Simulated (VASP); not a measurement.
A convergence study with VASP on SnS2 (1T layered): one setting is varied, all else stays as given below, so the limit is that of these other settings. Each run relaxes cell and ions from the cell shown.

```xyz
3
Lattice="1.8250 -3.1610 0.0000 1.8250 3.1610 0.0000 0.0000 0.0000 5.9000" Properties=species:S:1:pos:R:3 pbc="T T T"
Sn     0.0000     0.0000     0.0000
S      1.8250     1.0537     1.4750
S      1.8250    -1.0537     4.4250
```

Method: PBE GGA, VASP's PBE PAW potentials (set 64) (plane waves; VASP). The tightest run used: 550 eV cut-off, 11×11×6 Γ-centred mesh, Gaussian smearing of 0.050 eV, potentials Sn_d S.

The settings run are 2×2×1 mesh; 3×3×2 mesh; 4×4×2 mesh; 5×5×2 mesh; 7×7×4 mesh; 8×8×4 mesh; 9×9×4 mesh; 10×10×5 mesh; 11×11×6 mesh. From which on does the relaxed volume stay within 0.1 Å³/atom of the tightest run?

From 7×7×4 mesh on: it is off by 0.016 there and by no more than 0.1 in any finer run, while 5×5×2 mesh is off by 0.208.
```
setting       relaxed volume (Å³/atom)  E (eV/atom)  irreducible k-points  difference judged (Å³/atom)
------------  ------------------------  -----------  --------------------  ---------------------------
2×2×1 mesh                      21.033      -4.0627                     2                        5.703
3×3×2 mesh                      27.441      -4.3112                     6                        0.704
4×4×2 mesh                      26.892      -4.3838                     8                        0.155
5×5×2 mesh                      26.944      -4.4003                    10                        0.208
7×7×4 mesh                      26.753      -4.4058                    28                        0.016
8×8×4 mesh                      26.729      -4.4062                    35                        0.008
9×9×4 mesh                      26.753      -4.4063                    43                        0.016
10×10×5 mesh                    26.745      -4.4064                    58                        0.008
11×11×6 mesh                    26.737      -4.4064                    84                        0.000
```

Left out are rungs that failed or repeat a setting and relaxations that didn't move; long series are thinned to 24 rows.

The compound is SnS2 in the 1T layered structure.
